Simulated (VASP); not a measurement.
# CrO2: structure and properties in VASP, part 4 of 13

Aim: relax CrO2, then compute properties on the relaxed cell. The start is a cell from a database of measured crystal structures.

VASP 6.6.1, plane waves and PAW; the level of theory is named at each step.

So far, gap on the k-mesh (eV): step 3 (magnetic order: antiferromagnetic within the cell) 0.234.

## 5. Magnetic order: antiferromagnetic, q = (1/2, 1/2, 1/2)

Level of this step: PBEsol, DFT+U (Cr d 4 eV), spin-polarised from an antiferromagnetic start; plane waves and PAW (Cr_pv, O) (VASP).

Next, a pattern with opposite moments, which needs a doubled cell; q is given in the reciprocal vectors of the primitive cell.

File INCAR:

```
SYSTEM = CrO2
PREC = Accurate
ENCUT = 520
EDIFF = 1E-06
NELM = 100
ISMEAR = 0
SIGMA = 0.05
LREAL = .FALSE.
ALGO = Normal
GGA = PS
NBANDS = 66
ISPIN = 2
MAGMOM = 3 -3 3 -3 0 0 0 0 0 0 0 0
LDAU = .TRUE.
LDAUTYPE = 2
LDAUL = 2 -1
LDAUU = 4 0
LDAUJ = 0 0
LDAUPRINT = 1
LASPH = .TRUE.
LMAXMIX = 4
LORBIT = 11
LWAVE = .FALSE.
LCHARG = .FALSE.
KPAR = 8
ISIF = 2
```

File POSCAR:

```
CrO2
1.0
   -4.4210000000      0.0000000000     -2.9170000000
    0.0000000000     -4.4210000000      2.9170000000
   -4.4210000000      0.0000000000      2.9170000000
Cr O
4 8
Direct
    0.0000000000      0.0000000000      0.0000000000
    0.5000000000      0.0000000000      0.5000000000
    0.2500000000      0.5000000000      0.2500000000
    0.7500000000      0.5000000000      0.7500000000
    0.6990000000      0.6990000000      0.0000000000
    0.1990000000      0.6990000000      0.5000000000
    0.2500000000      0.1990000000      0.5510000000
    0.7500000000      0.1990000000      0.0510000000
    0.3010000000      0.3010000000      0.0000000000
    0.8010000000      0.3010000000      0.5000000000
    0.2500000000      0.8010000000      0.9490000000
    0.7500000000      0.8010000000      0.4490000000
```

File KPOINTS:

```
Automatic mesh
0
Gamma
5 5 5
0 0 0
```

PAW data sets: Cr_pv and O (PBE family, release 64).

The run is started by

```sh
mpirun -np 8 vasp_std
```

What it wrote:

```text
[... set-up lines as in an earlier step ...]
 entering main loop
       N       E                     dE             d eps       ncg     rms          rms(c)
DAV:   1     0.133357104913E+04    0.13336E+04   -0.50841E+04  4752   0.165E+03
DAV:   2     0.311570438503E+02   -0.13024E+04   -0.11864E+04  5060   0.511E+02
DAV:   3    -0.115381051683E+03   -0.14654E+03   -0.14130E+03  5064   0.183E+02
DAV:   4    -0.119829896595E+03   -0.44488E+01   -0.44158E+01  5324   0.317E+01
DAV:   5    -0.119940570719E+03   -0.11067E+00   -0.11060E+00  6670   0.451E+00    0.599E+01
DAV:   6    -0.101135369584E+03    0.18805E+02   -0.15251E+02  5694   0.927E+01    0.460E+01
DAV:   7    -0.942114991304E+02    0.69239E+01   -0.54359E+01  5096   0.801E+01    0.250E+01
DAV:   8    -0.927432887132E+02    0.14682E+01   -0.81198E+00  5056   0.181E+01    0.115E+01
DAV:   9    -0.922011060509E+02    0.54218E+00   -0.18574E+00  6744   0.152E+01    0.547E+00
DAV:  10    -0.922788531341E+02   -0.77747E-01   -0.63948E-01  5536   0.661E+00    0.270E+00
DAV:  11    -0.922965751601E+02   -0.17722E-01   -0.62063E-02  5746   0.142E+00    0.158E+00
DAV:  12    -0.923005183879E+02   -0.39432E-02   -0.89379E-03  5766   0.735E-01    0.622E-01
DAV:  13    -0.923024776606E+02   -0.19593E-02   -0.15017E-03  5704   0.291E-01    0.289E-01
DAV:  14    -0.923027008859E+02   -0.22323E-03   -0.49166E-04  5412   0.122E-01    0.179E-01
DAV:  15    -0.923029421727E+02   -0.24129E-03   -0.38245E-04  6044   0.130E-01    0.789E-02
DAV:  16    -0.923030115920E+02   -0.69419E-04   -0.13427E-04  5340   0.969E-02    0.444E-02
DAV:  17    -0.923030201694E+02   -0.85774E-05   -0.43202E-05  5876   0.594E-02    0.236E-02
DAV:  18    -0.923030199413E+02    0.22815E-06   -0.16489E-05  5150   0.207E-02    0.141E-02
DAV:  19    -0.923030197743E+02    0.16693E-06   -0.15960E-06  3402   0.120E-02
   1 F= -.92303020E+02 E0= -.92303017E+02  d E =-.556338E-05  mag=     0.0000
```

The job ended after 44 s (8 MPI ranks of AMD EPYC 9R45, shared host; peak memory 3.1 GiB; 4.7 min of CPU time).

OUTCAR, selected parts (step 5):

```text
   ENCUT  =  520.0 eV  38.22 Ry    6.18 a.u.   9.85  9.85  9.85*2*pi/ulx,y,z

   NELECT =      96.0000    total number of electrons

atom =   1  type =  1  l = 2

 onsite density matrix

spin component  1

  0.6111  0.0000  0.2590  0.0000  0.0000
  0.0000  0.6690 -0.0000  0.2694 -0.0000
  0.2590 -0.0000  0.7590  0.0000  0.0000
  0.0000  0.2694  0.0000  0.6690  0.0000
  0.0000 -0.0000  0.0000  0.0000  0.3410

spin component  2

  0.2647 -0.0000 -0.1238 -0.0000 -0.0000
 -0.0000  0.2035 -0.0000 -0.1101  0.0000
 -0.1238 -0.0000  0.1386 -0.0000 -0.0000
 -0.0000 -0.1101 -0.0000  0.2035 -0.0000
 -0.0000  0.0000 -0.0000 -0.0000  0.1339

 occupancies and eigenvectors

  o =  0.0627  v =  0.0000  0.0000  0.0000  0.0000  0.0000  0.5226 -0.0000  0.8526  0.0000  0.0000      0.0000  0.0000  0.0000  0.0000  0.0000  0.0000  0.0000  0.0000  0.0000  0.0000
  o =  0.0934  v =  0.0000  0.0000  0.0000  0.0000  0.0000  0.0000  0.7071 -0.0000  0.7071 -0.0000      0.0000  0.0000  0.0000  0.0000  0.0000  0.0000  0.0000  0.0000  0.0000  0.0000
  o =  0.1339  v =  0.0000  0.0000  0.0000  0.0000  0.0000  0.0000 -0.0000  0.0000 -0.0000 -1.0000      0.0000  0.0000  0.0000  0.0000  0.0000  0.0000  0.0000  0.0000  0.0000  0.0000
  o =  0.3136  v =  0.0000  0.0000  0.0000  0.0000  0.0000 -0.0000  0.7071  0.0000 -0.7071  0.0000      0.0000  0.0000  0.0000  0.0000  0.0000  0.0000  0.0000  0.0000  0.0000  0.0000
  o =  0.3406  v =  0.0000  0.0000  0.0000  0.0000  0.0000 -0.8526 -0.0000  0.5226  0.0000 -0.0000      0.0000  0.0000  0.0000  0.0000  0.0000  0.0000  0.0000  0.0000  0.0000  0.0000
  o =  0.3410  v =  0.0000  0.0000 -0.0000 -0.0000  1.0000  0.0000  0.0000  0.0000  0.0000  0.0000      0.0000  0.0000  0.0000  0.0000  0.0000  0.0000  0.0000  0.0000  0.0000  0.0000
  o =  0.3996  v = -0.0000  0.7071  0.0000 -0.7071 -0.0000  0.0000  0.0000  0.0000  0.0000  0.0000      0.0000  0.0000  0.0000  0.0000  0.0000  0.0000  0.0000  0.0000  0.0000  0.0000
  o =  0.4157  v =  0.7983  0.0000 -0.6022 -0.0000 -0.0000  0.0000  0.0000  0.0000  0.0000  0.0000      0.0000  0.0000  0.0000  0.0000  0.0000  0.0000  0.0000  0.0000  0.0000  0.0000
  o =  0.9384  v =  0.0000  0.7071 -0.0000  0.7071 -0.0000  0.0000  0.0000  0.0000  0.0000  0.0000      0.0000  0.0000  0.0000  0.0000  0.0000  0.0000  0.0000  0.0000  0.0000  0.0000
  o =  0.9544  v = -0.6022  0.0000 -0.7983 -0.0000 -0.0000  0.0000  0.0000  0.0000  0.0000  0.0000      0.0000  0.0000  0.0000  0.0000  0.0000  0.0000  0.0000  0.0000  0.0000  0.0000

atom =   2  type =  1  l = 2

 onsite density matrix

spin component  1

spin component  2

 occupancies and eigenvectors

  o =  0.0627  v =  0.5226  0.0000  0.8526  0.0000  0.0000  0.0000  0.0000  0.0000  0.0000  0.0000      0.0000  0.0000  0.0000  0.0000  0.0000  0.0000  0.0000  0.0000  0.0000  0.0000
  o =  0.0934  v =  0.0000 -0.7071  0.0000 -0.7071  0.0000  0.0000  0.0000  0.0000  0.0000  0.0000      0.0000  0.0000  0.0000  0.0000  0.0000  0.0000  0.0000  0.0000  0.0000  0.0000
  o =  0.1339  v =  0.0000 -0.0000  0.0000 -0.0000 -1.0000  0.0000  0.0000  0.0000  0.0000  0.0000      0.0000  0.0000  0.0000  0.0000  0.0000  0.0000  0.0000  0.0000  0.0000  0.0000
  o =  0.3136  v = -0.0000  0.7071  0.0000 -0.7071  0.0000  0.0000  0.0000  0.0000  0.0000  0.0000      0.0000  0.0000  0.0000  0.0000  0.0000  0.0000  0.0000  0.0000  0.0000  0.0000
  o =  0.3406  v = -0.8526 -0.0000  0.5226  0.0000 -0.0000  0.0000  0.0000  0.0000  0.0000  0.0000      0.0000  0.0000  0.0000  0.0000  0.0000  0.0000  0.0000  0.0000  0.0000  0.0000
  o =  0.3410  v =  0.0000  0.0000  0.0000  0.0000  0.0000  0.0000 -0.0000 -0.0000 -0.0000  1.0000      0.0000  0.0000  0.0000  0.0000  0.0000  0.0000  0.0000  0.0000  0.0000  0.0000
  o =  0.3996  v =  0.0000  0.0000  0.0000  0.0000  0.0000  0.0000  0.7071  0.0000 -0.7071  0.0000      0.0000  0.0000  0.0000  0.0000  0.0000  0.0000  0.0000  0.0000  0.0000  0.0000
[...]
o =  0.3136  v =  0.0000  0.7071 -0.0000  0.7071 -0.0000  0.0000  0.0000  0.0000  0.0000  0.0000      0.0000  0.0000  0.0000  0.0000  0.0000  0.0000  0.0000  0.0000  0.0000  0.0000
  o =  0.3406  v = -0.8526 -0.0000 -0.5226 -0.0000 -0.0000  0.0000  0.0000  0.0000  0.0000  0.0000      0.0000  0.0000  0.0000  0.0000  0.0000  0.0000  0.0000  0.0000  0.0000  0.0000
  o =  0.3410  v =  0.0000  0.0000  0.0000  0.0000  0.0000 -0.0000  0.0000 -0.0000 -0.0000  1.0000      0.0000  0.0000  0.0000  0.0000  0.0000  0.0000  0.0000  0.0000  0.0000  0.0000
  o =  0.3996  v =  0.0000  0.0000  0.0000  0.0000  0.0000  0.0000  0.7071 -0.0000  0.7071 -0.0000      0.0000  0.0000  0.0000  0.0000  0.0000  0.0000  0.0000  0.0000  0.0000  0.0000
  o =  0.4157  v =  0.0000  0.0000  0.0000  0.0000  0.0000  0.7983  0.0000  0.6022  0.0000  0.0000      0.0000  0.0000  0.0000  0.0000  0.0000  0.0000  0.0000  0.0000  0.0000  0.0000
  o =  0.9384  v =  0.0000  0.0000  0.0000  0.0000  0.0000  0.0000  0.7071  0.0000 -0.7071 -0.0000      0.0000  0.0000  0.0000  0.0000  0.0000  0.0000  0.0000  0.0000  0.0000  0.0000
  o =  0.9544  v =  0.0000  0.0000  0.0000  0.0000  0.0000 -0.6022  0.0000  0.7983  0.0000  0.0000      0.0000  0.0000  0.0000  0.0000  0.0000  0.0000  0.0000  0.0000  0.0000  0.0000

 E-fermi :   5.0715

 spin component 1
 k-point     1 :       0.0000    0.0000    0.0000
  band No.  band energies     occupation
    ...
     44       4.3246      1.00000
     45       4.3246      1.00000
     46       4.4777      1.00000
     47       4.4777      1.00000
     48       4.9667      0.99849
     49       5.1763      0.00151
     50       6.0440      0.00000
     51       7.2077      0.00000
     52       7.3890      0.00000
     53       7.9238      0.00000
    ...

 k-point     2 :       0.2000    0.0000    0.0000
  band No.  band energies     occupation
    ...
     44       4.0616      1.00000
     45       4.2023      1.00000
     46       4.3151      1.00000
     47       4.3894      1.00000
     48       4.8108      1.00000
     49       5.3965      0.00000
     50       6.1116      0.00000
     51       7.4393      0.00000
     52       7.4647      0.00000
     53       7.9446      0.00000
    ...

  Total        0.4486494      0.4486494      3.5338617      0.0000000      0.0000000      0.0000000
  in kB        6.3039136      6.3039136     49.6538217      0.0000000      0.0000000      0.0000000
  external PRESSURE =      20.7538830 kB  Pullay stress =       0.0000000 kB

 POSITION                                       TOTAL-FORCE (eV/Angst)
 -----------------------------------------------------------------------------------
      0.00000      0.00000      0.00000        -0.000000      0.000000     -0.031091
     -4.42100      0.00000      0.00000        -0.000000      0.000000     -0.031091
     -2.21050     -2.21050      1.45850        -0.000000      0.000000     -0.031091
     -6.63150     -2.21050      1.45850        -0.000000      0.000000     -0.031091
     -3.09028     -3.09028      0.00000        -0.267827     -0.267827      0.015546
     -3.09028     -3.09028      2.91700        -0.267827     -0.267827      0.015546
     -3.54122     -0.87978      1.45850         0.267827     -0.267827      0.015546
     -3.54122     -0.87978     -1.45850         0.267827     -0.267827      0.015546
     -1.33072     -1.33072      0.00000         0.267827      0.267827      0.015546
     -5.75172     -1.33072      0.00000         0.267827      0.267827      0.015546
     -5.30078     -3.54122      4.37550        -0.267827      0.267827      0.015546
     -5.30078     -3.54122      1.45850        -0.267827      0.267827      0.015546
 -----------------------------------------------------------------------------------
    total drift:                               -0.000000     -0.000000      0.000067

  FREE ENERGIE OF THE ION-ELECTRON SYSTEM (eV)
  ---------------------------------------------------
  free  energy   TOTEN  =       -92.3030197743 eV

  energy  without entropy=      -92.3030142110  energy(sigma->0) =      -92.30301699

 magnetization (x)
# of ion       s       p       d       tot
------------------------------------------
    1        0.008   0.022   2.102   2.132
    2       -0.008  -0.022  -2.102  -2.132
    3        0.008   0.022   2.102   2.132
    4       -0.008  -0.022  -2.102  -2.132
    5       -0.002  -0.061   0.000  -0.063
    6        0.002   0.061   0.000   0.063
    7       -0.002  -0.061   0.000  -0.063
    8        0.002   0.061   0.000   0.063
    9       -0.002  -0.061   0.000  -0.063
   10        0.002   0.061   0.000   0.063
   11       -0.002  -0.061   0.000  -0.063
   12        0.002   0.061   0.000   0.063
--------------------------------------------------
tot          0.000   0.000   0.000   0.000

[... 3 parts as in an earlier step ...]

[... 13 further parts left out ...]
```

This step gave:

| Property | Result |
| --- | --- |
| SCF cycles | 19 |
| free energy (TOTEN) | -92.3030 eV |
| Fermi energy | 5.072 eV |
| pressure | 2.075 GPa |
| valence top at k | 0, 0, 0 |
| conduction bottom at k | 0, 0, 0 |
| least direct gap at k | 0, 0, 0 |
| gap on the k-mesh | 0.2096 eV |
| least direct gap on the k-mesh | 0.2096 eV |

Force by atom:

```tsv
atom	x (eV/Å)	y (eV/Å)	z (eV/Å)	size
Cr1	0.000	0.000	-0.031	0.031
Cr2	0.000	0.000	-0.031	0.031
Cr3	0.000	0.000	-0.031	0.031
Cr4	0.000	0.000	-0.031	0.031
O5	-0.268	-0.268	0.016	0.379
O6	-0.268	-0.268	0.016	0.379
O7	0.268	-0.268	0.016	0.379
O8	0.268	-0.268	0.016	0.379
O9	0.268	0.268	0.016	0.379
O10	0.268	0.268	0.016	0.379
O11	-0.268	0.268	0.016	0.379
O12	-0.268	0.268	0.016	0.379
```

The energy lies +42.0 meV an atom from the first pattern. The run ends antiferromagnetic with a largest moment of 2.13 μB, and the mesh shows a gap of 0.21 eV.

[end of part 4 of 13]

[Lines on the potential files, build, host, timing and source positions are cut from VASP's logs without a mark.]

[Logs are printed without paths, hosts, clocks, repeated set-up lines and the standing remarks that a program may print on its own settings, such as how far it seeks lower states.]

[Hosts, paths, dates, database ids (printed as entryN), source tags and the programs' standing remarks are cut or masked in the printed files.]

[A measured line is paired with the nearest computed mode of its activity, which favours agreement.]

[In band tables of VASP the shares of atoms and orbitals are scaled to a sum of 1 inside the atoms' spheres.]
